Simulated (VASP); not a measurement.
# BiCl₃: constrained RPA: how the levels kept from screening move one pair's Coulomb integrals

BiCl₃, molecule in box, 4 atoms in the cell. PBE, constrained RPA for the effective Coulomb interaction; PAW potentials Cl_GW, Bi_d_GW (PBE set).

Room added around the molecule (Å): 8; Target states: HOMO and LUMO; Empty bands asked for: 383; Cutoff of the response function (eV): 80.

## Input

INCAR.step1:
```
ENCUT = 350
PREC = Accurate
ISMEAR = -1
SIGMA = 0.02
LASPH = True
EDIFF = 1E-7
GGA = PE
ALGO = Normal
NELM = 150
LWAVE = True
LCHARG = False
```

INCAR.step2, as INCAR.step1 but for:
```
- NELM = 150
+ NELM = 40
+ NELMIN = 12
+ NBANDS = 402
+ LOPTICS = True
```

INCAR.step3:
```
ENCUT = 350
PREC = Accurate
ISMEAR = -1
SIGMA = 0.02
LASPH = True
GGA = PE
ALGO = CRPA
NBANDS = 404
ENCUTGW = 80
PRECFOCK = Fast
LOCALIZED_BASIS = BLOCH
LWAVE = False
LCHARG = False
NTARGET_STATES = 19 20
```

INCAR.step4, as INCAR.step3 but for:
```
+ NCRPA_BANDS = 19 20
```

INCAR.step5 to INCAR.step6 change the same tag again: NCRPA_BANDS = 18 19 20 21 22, 16 17 18 19 20 21 22.

KPOINTS:
```
k-points
0
Gamma
  1 1 1
```

POSCAR:
```
BiCl3
1.0
    9.8500000000      0.0000000000      0.0000000000
    0.0000000000     11.5600000000      0.0000000000
    0.0000000000      0.0000000000     11.1900000000
Cl Bi
3 1
Direct
    0.5940659900      0.5605839100      0.6424977700
    0.5078324800      0.3461894500      0.4141331600
    0.4482791800      0.6538105500      0.3575022300
    0.4059340100      0.5116911800      0.5123279700
```

Commands (each step's output is kept before the next begins):
```
cat potpaw_PBE.64/Cl_GW/POTCAR potpaw_PBE.64/Bi_d_GW/POTCAR > POTCAR
cp INCAR.step1 INCAR
mpirun -np 4 vasp_std > vasp.out
cp INCAR.step2 INCAR
mpirun -np 4 vasp_std > vasp.out
cp INCAR.step3 INCAR
mpirun -np 4 vasp_std > vasp.out
rm WFULL*.tmp
cp INCAR.step4 INCAR
mpirun -np 4 vasp_std > vasp.out
rm WFULL*.tmp
cp INCAR.step5 INCAR
mpirun -np 4 vasp_std > vasp.out
rm WFULL*.tmp
cp INCAR.step6 INCAR
mpirun -np 4 vasp_std > vasp.out
```

## Result

- Smallest screened Coulomb mean in the table (eV): 5.51
- Largest (eV): 5.56

The same integrals with different levels kept from screening:

| Transitions left out of the screening | Number of target states | Screened Coulomb mean (eV) | Screened exchange between states (eV) | Bare exchange between states (eV) |
|---|---|---|---|---|
| nothing | 2 | 5.51 | 0.17 | 0.33 |
| HOMO and LUMO (bands 19 to 20) | 2 | 5.51 | 0.19 | 0.33 |
| HOMO-1 to LUMO+2 (bands 18 to 22) | 2 | 5.54 | 0.19 | 0.33 |
| HOMO-3 to LUMO+2 (bands 16 to 22) | 2 | 5.56 | 0.19 | 0.33 |

Target levels:

| Band | Energy (eV) | Occupation |
|---|---|---|
| 19 | -7.00 | 1.00 |
| 20 | -2.39 | 0.00 |

Limits: another level lies only 0.08 eV from the targets, so small changes of the settings can swap it in.

VASP 6.6.1 took 119 s on 4 cores (Intel Xeon 6975P-C (Granite Rapids)), a shared host.
